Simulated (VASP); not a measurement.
Calculation: PBE GGA, VASP's PBE PAW potentials (set 64) (plane waves; VASP).

A VASP calculation is set up with these files.

**KPOINTS**
```
Automatic mesh
0
Gamma
5 5 7
0 0 0
```

**INCAR**
```
SYSTEM = ZnF2
PREC = Accurate; ENCUT = 520; LREAL = .FALSE.
LASPH = .TRUE.
EDIFF = 1E-7; NELM = 100; ALGO = Normal
LMAXMIX = 4
ISMEAR = 0; SIGMA = 0.05
GGA = PE
IBRION = 2; NSW = 30; ISIF = 4
EDIFFG = -0.01
LWAVE = .FALSE.; LCHARG = .FALSE.
```

### POSCAR
```
ZnF2
1.0
  4.7527793512   0.0000000000   0.0000000000
  0.0000000000   4.7527793512   0.0000000000
  0.0000000000   0.0000000000   3.1550375935
Zn F
2 4
Cartesian
  0.0000000000   0.0000000000   0.0000000000
  2.3763896756   2.3763896756   1.5775187967
  1.4456292573   1.4456292573   0.0000000000
  3.8220189329   0.9307604183   1.5775187967
  0.9307604183   3.8220189329   1.5775187967
  3.3071500939   3.3071500939   0.0000000000
```

POTCAR, in this order: Zn F (PBE.64 set). Program: vasp_std.

Output

File OSZICAR:
```
       N       E                     dE             d eps       ncg     rms          rms(c)
DAV:   1     0.602777864900E+03    0.60278E+03   -0.27889E+04  1496   0.228E+03
DAV:   2     0.411998409775E+02   -0.56158E+03   -0.53755E+03  1650   0.537E+02
DAV:   3    -0.246003301248E+02   -0.65800E+02   -0.65430E+02  1719   0.195E+02
DAV:   4    -0.260181589287E+02   -0.14178E+01   -0.14167E+01  1705   0.309E+01
DAV:   5    -0.260314905759E+02   -0.13332E-01   -0.13331E-01  1747   0.292E+00    0.143E+01
DAV:   6    -0.231299611200E+02    0.29015E+01   -0.87778E+00  2405   0.480E+01    0.861E+00
DAV:   7    -0.232543813328E+02   -0.12442E+00   -0.23213E+00  1502   0.109E+01    0.539E+00
DAV:   8    -0.232851815760E+02   -0.30800E-01   -0.76735E-01  2361   0.191E+01    0.199E+00
DAV:   9    -0.232147029784E+02    0.70479E-01   -0.24666E-01  2571   0.156E+01    0.258E-01
DAV:  10    -0.232198897778E+02   -0.51868E-02   -0.67390E-02  2219   0.313E+00    0.263E-01
DAV:  11    -0.232192784975E+02    0.61128E-03   -0.61552E-03  2268   0.153E+00    0.985E-02
DAV:  12    -0.232194142036E+02   -0.13571E-03   -0.19780E-03  1558   0.328E-01    0.429E-02
DAV:  13    -0.232193764853E+02    0.37718E-04   -0.11278E-04  2084   0.176E-01    0.972E-03
DAV:  14    -0.232193763663E+02    0.11907E-06   -0.15587E-05  1852   0.141E-01    0.789E-03
DAV:  15    -0.232193759825E+02    0.38373E-06   -0.10728E-05  2097   0.584E-02    0.324E-03
DAV:  16    -0.232193759441E+02    0.38412E-07   -0.10744E-06  1750   0.999E-03    0.112E-03
DAV:  17    -0.232193759648E+02   -0.20680E-07   -0.25062E-07  1287   0.409E-03
   1 F= -.23219376E+02 E0= -.23219376E+02  d E =-.232194E+02
       N       E                     dE             d eps       ncg     rms          rms(c)
DAV:   1    -0.232202858469E+02   -0.90990E-03   -0.23761E-01  1488   0.374E+00    0.264E-01
DAV:   2    -0.232205048575E+02   -0.21901E-03   -0.97045E-03  1782   0.840E-01    0.151E-01
DAV:   3    -0.232201307808E+02    0.37408E-03   -0.24634E-04  2274   0.219E-01    0.453E-02
DAV:   4    -0.232201086332E+02    0.22148E-04   -0.12828E-04  2036   0.104E-01    0.963E-03
DAV:   5    -0.232201099246E+02   -0.12914E-05   -0.19868E-05  1635   0.419E-02    0.366E-03
DAV:   6    -0.232201096653E+02    0.25930E-06   -0.15156E-06  1670   0.162E-02    0.166E-03
DAV:   7    -0.232201096764E+02   -0.11086E-07   -0.11372E-07  1050   0.675E-03
   2 F= -.23220110E+02 E0= -.23220110E+02  d E =-.733712E-03
       N       E                     dE             d eps       ncg     rms          rms(c)
DAV:   1    -0.232209006097E+02   -0.79094E-03   -0.51921E-01  1488   0.553E+00    0.389E-01
DAV:   2    -0.232213843199E+02   -0.48371E-03   -0.21215E-02  1782   0.124E+00    0.224E-01
DAV:   3    -0.232205673100E+02    0.81701E-03   -0.53603E-04  2252   0.322E-01    0.668E-02
DAV:   4    -0.232205194625E+02    0.47848E-04   -0.28261E-04  2043   0.154E-01    0.142E-02
DAV:   5    -0.232205223385E+02   -0.28760E-05   -0.43893E-05  1628   0.614E-02    0.558E-03
DAV:   6    -0.232205216679E+02    0.67059E-06   -0.33949E-06  1670   0.223E-02    0.250E-03
DAV:   7    -0.232205217092E+02   -0.41241E-07   -0.25538E-07  1442   0.846E-03
   3 F= -.23220522E+02 E0= -.23220522E+02  d E =-.114574E-02
```

OUTCAR:
```
------------------------ aborting loop because EDIFF is reached ----------------------------------------
  FORCE on cell =-STRESS in cart. coord.  units (eV):
  Direction    XX          YY          ZZ          XY          YZ          ZX
  --------------------------------------------------------------------------------------
  Total        1.4077395      1.4077395      1.4363139     -0.0000000      0.0000000      0.0000000
  in kB       31.6470357     31.6470357     32.2894096     -0.0000000      0.0000000      0.0000000
  external PRESSURE =      31.8611604 kB  Pullay stress =       0.0000000 kB
  volume of cell :       71.27
      direct lattice vectors                 reciprocal lattice vectors
     4.743647976 -0.000000000  0.000000000     0.210808223  0.000000000  0.000000000
    -0.000000000  4.743647976  0.000000000     0.000000000  0.210808223  0.000000000
     0.000000000  0.000000000  3.167195983     0.000000000  0.000000000  0.315736697
 POSITION                                       TOTAL-FORCE (eV/Angst)
 -----------------------------------------------------------------------------------
      0.00000     -0.00000      0.00000         0.000000      0.000000      0.000000
      2.37182      2.37182      1.58360         0.000000      0.000000      0.000000
      1.43869      1.43869      0.00000         0.002726      0.002726      0.000000
      3.81051      0.93314      1.58360         0.002726     -0.002726     -0.000000
      0.93314      3.81051      1.58360        -0.002726      0.002726      0.000000
      3.30496      3.30496      0.00000        -0.002726     -0.002726     -0.000000
 -----------------------------------------------------------------------------------
    total drift:                                0.000000      0.000000     -0.000000
  FREE ENERGIE OF THE ION-ELECTRON SYSTEM (eV)
  ---------------------------------------------------
  free  energy   TOTEN  =       -23.2205217092 eV

  energy  without entropy=      -23.2205217092  energy(sigma->0) =      -23.22052171

 reached required accuracy - stopping structural energy minimisation
```
(Selected blocks of OUTCAR.)

CONTCAR:
```
ZnF2
   1.00000000000000
     4.7436479760715526   -0.0000000000000000    0.0000000000000000
    -0.0000000000000000    4.7436479760715526    0.0000000000000000
     0.0000000000000000    0.0000000000000000    3.1671959834025007
  Zn              F
     2     4
Direct
     0.0000000000000000    0.0000000000000000    0.0000000000000000
     0.5000000000000000    0.5000000000000000    0.5000000000000000
     0.3032867291896606    0.3032867291896606    0.0000000000000000
     0.8032867291896606    0.1967132708103394    0.5000000000000000
     0.1967132708103394    0.8032867291896606    0.5000000000000000
     0.6967132708103394    0.6967132708103394    0.0000000000000000
```

The compound is ZnF2 in the rutile structure. This cell is one point of a volume scan, at 0.97 of the reference volume. Symmetry was kept, so distortions that lower it aren't found.
